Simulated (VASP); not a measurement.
Level of theory: HSE06 screened hybrid, VASP's PBE PAW potentials (set 64) (plane waves; VASP).

VASP ran on this input.

### INCAR
```
# general
SYSTEM   = NaZn35O36
PREC     = Normal
ENCUT    = 400   # plane-wave cut-off (eV)
LREAL    = Auto   # projection in real space or not
LASPH    = .TRUE.
ISYM     = 0
NELECT   = 641.0

# electronic loop
EDIFF    = 1E-5   # SCF stop (eV)
NELM     = 50   # most electronic steps
NELMIN   = 4
ALGO     = Normal   # blocked Davidson
LMAXMIX  = 4

# smearing
ISMEAR   = 0   # Gaussian
SIGMA    = 0.05

# functional
GGA      = PE   # PBE
LHFCALC  = .TRUE.
AEXX     = 0.25
HFSCREEN = 0.2
PRECFOCK = Fast

# spin
ISPIN    = 2   # spin-polarised
MAGMOM   = 72*0.0139
NUPDOWN  = 1

# ions
ISIF     = 0

# output
LWAVE    = .FALSE.
LCHARG   = .FALSE.
LORBIT   = 10
```

POSCAR:
```
NaZn35O36
1
    4.9323206951    -8.5430314022     0.0000000000
    4.9323206951     8.5430314022     0.0000000000
    0.0000000000     0.0000000000    10.5847754187
Zn O Na
35 36 1
Direct
  0.2222126968   0.1111923390   0.2509286234
  0.1103849713   0.2208168823   0.0002386910
  0.2223513359   0.1113001122   0.7502697500
  0.1097334326   0.2222316678   0.5000318295
  0.2202662267   0.4434730184   0.2490923170
  0.1103189610   0.5561978533   0.0002067203
  0.2221260767   0.4444560719   0.7526599415
  0.1097443987   0.5541190632   0.5000401832
  0.2223191480   0.7776453819   0.2509392862
  0.1111441949   0.8888708680   0.0012674187
  0.2224708472   0.7777506561   0.7503151141
  0.1111311385   0.8887871244   0.5010046258
  0.5553268572   0.1109843221   0.2508632693
  0.4438459039   0.2209487956   0.0003865874
  0.5561360269   0.1114147298   0.7504096616
  0.4457015197   0.2223972213   0.5001488895
  0.5561730136   0.4435349018   0.2494096265
  0.4445008469   0.5556471601   0.9983267358
  0.5555603143   0.4444541041   0.7526303280
  0.5563973021   0.7792731666   0.2494484829
  0.4439012280   0.8896126453   0.0005491291
  0.5556956995   0.7778946924   0.7526437867
  0.4458163548   0.8899020715   0.5001921605
  0.8889442487   0.1109445154   0.2509051277
  0.7777730045   0.2222476866   0.0010560931
  0.8887303749   0.1114607705   0.7502792429
  0.7777039374   0.2221398150   0.4987882182
  0.8889493006   0.4446965742   0.2508671960
  0.7790457767   0.5561375443   0.0004384247
  0.8886286663   0.4439314870   0.7502178226
  0.7770882115   0.5541785635   0.5001326975
  0.8887997452   0.7777267757   0.2509445455
  0.7791376220   0.8896199867   0.0004675020
  0.8888057979   0.7776584850   0.7504838799
  0.7772200524   0.8895875610   0.5002922930
  0.2221228718   0.1110402713   0.4413601329
  0.1101994014   0.2199924335   0.1889612957
  0.2218938111   0.1103443132   0.9396238229
  0.1110059238   0.2222011339   0.6903365724
  0.1986732171   0.4326659204   0.4328244500
  0.1102075083   0.5568515337   0.1889113927
  0.2197777786   0.4432009066   0.9435449282
  0.1109370344   0.5555302670   0.6903735512
  0.2222513377   0.7776941264   0.4413943153
  0.1111266360   0.8888441276   0.1909920360
  0.2219891391   0.7781887888   0.9396703545
  0.1111368320   0.8888671197   0.6904280418
  0.5554424408   0.1110254815   0.4401137633
  0.4430295016   0.2200925962   0.1890962794
  0.5561533147   0.1114049984   0.9396455382
  0.4445892682   0.2221447341   0.6904686065
  0.5664492685   0.4329455594   0.4331440161
  0.4441925451   0.5554385141   0.1905899383
  0.5567297375   0.4432562682   0.9435191694
  0.4444377490   0.5556222869   0.7123251984
  0.5668168702   0.8002177830   0.4332300433
  0.4431941163   0.8896032836   0.1891881188
  0.5568790522   0.7802628751   0.9435191906
  0.4446889437   0.8891658491   0.6904784857
  0.8885365434   0.1107375670   0.4401516545
  0.7777680605   0.2222498476   0.1905596436
  0.8885680565   0.1113978787   0.9395277452
  0.7777900752   0.2222277198   0.6892214895
  0.8885253848   0.4443904545   0.4400770130
  0.7796936592   0.5568847756   0.1891334939
  0.8885190889   0.4438252686   0.9394873381
  0.7778333995   0.5555351960   0.6904542526
  0.8888661721   0.7777161035   0.4414086558
  0.7798207650   0.8896149276   0.1891358046
  0.8896339644   0.7781210305   0.9397753806
  0.7779416755   0.8890654598   0.6905408845
  0.4434656221   0.5550019851   0.5005632017
```

File KPOINTS:
```
Automatic mesh
0
Gamma
1 1 1
0 0 0
```

POTCAR, in this order: Zn O Na_pv (PBE.64 set). Program: vasp_gam. Read from the step before: WAVECAR.

What VASP printed:

### OSZICAR
```
       N       E                     dE             d eps       ncg     rms          rms(c)
DAV:   1    -0.406556344658E+03   -0.40656E+03   -0.22818E+01  1872   0.422E+01    0.103E+01
DAV:   2    -0.406325375099E+03    0.23097E+00   -0.11342E+01  1899   0.148E+01    0.330E+00
DAV:   3    -0.406411360268E+03   -0.85985E-01   -0.11646E+00  2061   0.453E+00    0.209E+00
DAV:   4    -0.406475945113E+03   -0.64585E-01   -0.26062E-01  1845   0.163E+00    0.139E+00
DAV:   5    -0.406498762252E+03   -0.22817E-01   -0.15148E-01  2286   0.879E-01    0.114E+00
DAV:   6    -0.406509014529E+03   -0.10252E-01   -0.11513E-01  2547   0.123E+00    0.836E-01
DAV:   7    -0.406517932824E+03   -0.89183E-02   -0.88035E-02  2277   0.106E+00    0.654E-01
DAV:   8    -0.406520899417E+03   -0.29666E-02   -0.40713E-02  2007   0.562E-01    0.493E-01
DAV:   9    -0.406519985204E+03    0.91421E-03   -0.11335E-02  1953   0.391E-01    0.359E-01
DAV:  10    -0.406518467168E+03    0.15180E-02   -0.56004E-03  2043   0.344E-01    0.234E-01
DAV:  11    -0.406518605103E+03   -0.13793E-03   -0.85453E-03  1737   0.216E-01    0.190E-01
DAV:  12    -0.406518917131E+03   -0.31203E-03   -0.33773E-03  2115   0.232E-01    0.145E-01
DAV:  13    -0.406519457710E+03   -0.54058E-03   -0.41805E-03  1989   0.213E-01    0.120E-01
DAV:  14    -0.406519936020E+03   -0.47831E-03   -0.26238E-03  2106   0.120E-01    0.123E-01
DAV:  15    -0.406520137156E+03   -0.20114E-03   -0.12929E-03  1872   0.124E-01    0.121E-01
DAV:  16    -0.406520105264E+03    0.31892E-04   -0.89155E-04  2340   0.164E-01    0.973E-02
DAV:  17    -0.406520075041E+03    0.30223E-04   -0.92457E-04  2241   0.128E-01    0.771E-02
DAV:  18    -0.406520075446E+03   -0.40481E-06   -0.57798E-04  1773   0.659E-02    0.560E-02
DAV:  19    -0.406520056388E+03    0.19057E-04   -0.13638E-04  1818   0.493E-02    0.352E-02
DAV:  20    -0.406520061696E+03   -0.53076E-05   -0.13201E-04  1773   0.362E-02    0.251E-02
DAV:  21    -0.406520076264E+03   -0.14568E-04   -0.10503E-04  1674   0.229E-02    0.238E-02
DAV:  22    -0.406520085549E+03   -0.92856E-05   -0.51038E-05  1197   0.405E-02
   1 F= -.40652009E+03 E0= -.40652009E+03  d E =-.568740E-10  mag=     1.0000
```

**OUTCAR**
```
------------------------ aborting loop because EDIFF is reached ----------------------------------------
  volume of cell :      892.02
      direct lattice vectors                 reciprocal lattice vectors
     4.932320695 -8.543031402  0.000000000     0.101372159 -0.058527234  0.000000000
     4.932320695  8.543031402  0.000000000     0.101372159  0.058527234  0.000000000
     0.000000000  0.000000000 10.584775419     0.000000000  0.000000000  0.094475316
  FREE ENERGIE OF THE ION-ELECTRON SYSTEM (eV)
  ---------------------------------------------------
  free  energy   TOTEN  =      -406.5200855494 eV

  energy  without entropy=     -406.5200855494  energy(sigma->0) =     -406.52008555

  exchange ACFDT corr.  =         0.00000000  see jH, gK, PRB 81, 115126

 total charge

# of ion       s       p       d       tot
------------------------------------------
    1        0.405   0.446   9.915  10.766
    2        0.407   0.450   9.914  10.772
    3        0.404   0.445   9.913  10.763
    4        0.415   0.464   9.909  10.787
    5        0.409   0.455   9.908  10.771
    6        0.407   0.451   9.915  10.773
    7        0.411   0.455   9.910  10.776
    8        0.415   0.464   9.909  10.788
    9        0.405   0.446   9.915  10.765
   10        0.405   0.445   9.914  10.763
   11        0.404   0.445   9.913  10.763
   12        0.405   0.446   9.915  10.766
   13        0.404   0.445   9.913  10.763
   14        0.407   0.451   9.915  10.773
   15        0.405   0.447   9.913  10.765
   16        0.415   0.464   9.910  10.789
   17        0.409   0.454   9.908  10.771
   18        0.398   0.431   9.908  10.737
   19        0.410   0.456   9.911  10.778
   20        0.409   0.454   9.908  10.771
   21        0.407   0.451   9.915  10.773
   22        0.411   0.455   9.911  10.777
   23        0.415   0.464   9.909  10.788
   24        0.404   0.446   9.913  10.763
   25        0.404   0.444   9.914  10.762
   26        0.406   0.446   9.912  10.764
   27        0.404   0.445   9.909  10.758
   28        0.404   0.446   9.913  10.763
   29        0.407   0.451   9.915  10.772
   30        0.405   0.446   9.913  10.765
   31        0.415   0.464   9.909  10.788
   32        0.405   0.446   9.915  10.765
   33        0.407   0.450   9.914  10.772
   34        0.404   0.446   9.913  10.763
   35        0.415   0.464   9.909  10.788
   36        1.573   3.479   0.000   5.051
   37        1.573   3.484   0.000   5.057
   38        1.573   3.483   0.000   5.056
   39        1.573   3.478   0.000   5.051
   40        1.581   3.465   0.000   5.046
   41        1.573   3.484   0.000   5.057
   42        1.574   3.481   0.000   5.055
   43        1.573   3.479   0.000   5.052
   44        1.573   3.479   0.000   5.052
   45        1.572   3.484   0.000   5.057
   46        1.573   3.483   0.000   5.056
   47        1.573   3.483   0.000   5.055
   48        1.578   3.471   0.000   5.049
   49        1.573   3.483   0.000   5.056
   50        1.573   3.483   0.000   5.056
   51        1.573   3.478   0.000   5.052
   52        1.580   3.471   0.000   5.051
   53        1.575   3.463   0.000   5.038
   54        1.574   3.482   0.000   5.056
   55        1.574   3.490   0.000   5.064
   56        1.581   3.465   0.000   5.046
   57        1.573   3.484   0.000   5.057
   58        1.574   3.481   0.000   5.055
   59        1.573   3.479   0.000   5.052
   60        1.579   3.469   0.000   5.048
   61        1.572   3.484   0.000   5.056
   62        1.573   3.482   0.000   5.055
   63        1.572   3.483   0.000   5.055
   64        1.578   3.471   0.000   5.049
   65        1.573   3.483   0.000   5.056
   66        1.573   3.483   0.000   5.056
   67        1.573   3.478   0.000   5.051
   68        1.573   3.479   0.000   5.052
   69        1.573   3.484   0.000   5.057
   70        1.573   3.483   0.000   5.056
   71        1.573   3.478   0.000   5.051
   72        0.071   6.015   0.000   6.086
--------------------------------------------------
tot         71.004 147.042 346.920 564.965

 magnetization (x)

# of ion       s       p       d       tot
------------------------------------------
    1       -0.002  -0.002   0.006   0.003
    2        0.002  -0.000  -0.008  -0.006
    3        0.002   0.001  -0.007  -0.004
    4       -0.007  -0.003   0.025   0.016
    5       -0.005  -0.005   0.021   0.011
    6        0.002   0.000  -0.006  -0.005
    7        0.002   0.000  -0.010  -0.008
    8       -0.007  -0.003   0.025   0.015
    9       -0.002  -0.002   0.007   0.003
   10        0.002   0.000  -0.007  -0.005
   11        0.002   0.001  -0.007  -0.004
   12       -0.002  -0.001   0.008   0.005
   13       -0.003  -0.002   0.010   0.005
...
```
(Selected blocks of OUTCAR.)

OUTCAR:
```
 val. band max:       -0.5170768155   @ k =   0.0000   0.0000   0.0000

 cond. band min:      -0.0651147191   @ k =   0.0000   0.0000   0.0000


 Fermi energy:        -0.2911701141

 spin component 1

 k-point     1 :       0.0000    0.0000    0.0000
  band No.  band energies     occupation
      1     -23.3429      1.00000
      2     -23.3360      1.00000
      3     -23.3048      1.00000
      4     -19.7593      1.00000
      5     -19.4668      1.00000
      6     -19.4391      1.00000
      7     -19.4303      1.00000
      8     -19.3169      1.00000
      9     -19.2838      1.00000
     10     -19.2705      1.00000
     11     -19.2094      1.00000
     12     -19.1819      1.00000
     13     -19.1067      1.00000
     14     -19.0870      1.00000
     15     -19.0805      1.00000
     16     -19.0478      1.00000
     17     -19.0207      1.00000
     18     -18.9942      1.00000
     19     -18.9747      1.00000
     20     -18.9693      1.00000
     21     -18.9659      1.00000
     22     -18.9625      1.00000
     23     -18.9465      1.00000
     24     -18.9433      1.00000
     25     -18.9414      1.00000
     26     -18.9352      1.00000
     27     -18.9143      1.00000
     28     -18.8417      1.00000
     29     -18.8137      1.00000
     30     -18.7932      1.00000
     31     -18.7893      1.00000
     32     -18.7883      1.00000
     33     -18.7863      1.00000
     34     -18.7687      1.00000
     35     -18.7658      1.00000
     36     -18.7526      1.00000
     37     -18.7483      1.00000
     38     -18.7468      1.00000
     39     -18.3412      1.00000
     40      -7.1814      1.00000
     41      -7.1715      1.00000
     42      -7.1295      1.00000
     43      -7.1144      1.00000
     44      -7.1079      1.00000
     45      -7.1017      1.00000
     46      -7.0749      1.00000
     47      -7.0703      1.00000
     48      -7.0563      1.00000
     49      -7.0476      1.00000
...
```

The cell is charged, with a uniform compensating background. The supercell is sampled at Γ alone, which is coarse: total energies, pressure and levels can be off, energies of defects by several tenths of an eV.

The cell is a supercell with a defect, built from ZnO (wurtzite): Na_Zn, charge +2. Na on a Zn site is an acceptor, so this charge leaves three holes in the valence band, mostly on oxygen. The printed "cond. band min" is thus an empty valence level, and its distance from the "val. band max" isn't the gap of ZnO. The total moment was held at 1 μB (NUPDOWN), so a high-spin state of the three holes could lie lower. The cell's shape comes from a PBE relaxation.
